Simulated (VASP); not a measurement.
Consider the following.

```xyz
2
Lattice="1.6050 -2.7799 0.0000 1.6050 2.7799 0.0000 0.0000 0.0000 5.2100" Properties=species:S:1:pos:R:3 pbc="T T T"
Mg     1.6050     0.9266     1.3025
Mg     1.6050    -0.9266     3.9075
```

Method: RPBE GGA, VASP's PBE PAW potentials (set 64) (plane waves; VASP). Numerical set-up: 520 eV cut-off, 12×12×7 Γ-centred mesh, first-order Methfessel-Paxton smearing of 0.10 eV, potentials Mg.

Problem. The ions, cell shape and volume are relaxed. Give the cell that the relaxation ends in.

Solution. 
```xyz
2
Lattice="1.6222 -2.8097 0.0000 1.6222 2.8097 0.0000 0.0000 0.0000 5.1690" Properties=species:S:1:pos:R:3 pbc="T T T"
Mg     1.6222     0.9366     1.2923
Mg     1.6222    -0.9366     3.8768
```
Space group P6_3/mmc (194), at a tolerance of 0.03 Å.

Problem. How do energy and volume change from the first to the last step?

Solution. The energy (σ→0) changes by -1.7 meV/atom and the volume by +1.3 %, in 6 ionic steps.

| step | E(σ→0) (eV) | max force (eV/Å) | pressure (GPa) | volume (Å³) |
|---|---|---|---|---|
| 1 | -2.6808 | 0.000 | 0.44 | 46.49 |
| 2 | -2.6830 | 0.000 | 0.11 | 46.93 |
| 3 | -2.6838 | 0.000 | -0.18 | 47.34 |
| 4 | -2.6838 | 0.000 | -0.16 | 47.31 |
| 5 | -2.6841 | 0.000 | -0.06 | 47.18 |
| 6 | -2.6841 | 0.000 | -0.01 | 47.12 |

The crystal is elemental Mg in the hcp structure. Its axial ratio c/a is soft and sensitive to the k-mesh. Only this mesh was run, so part of the fall in c/a may come from the mesh rather than from RPBE. Symmetry was kept, so distortions that lower it aren't found.
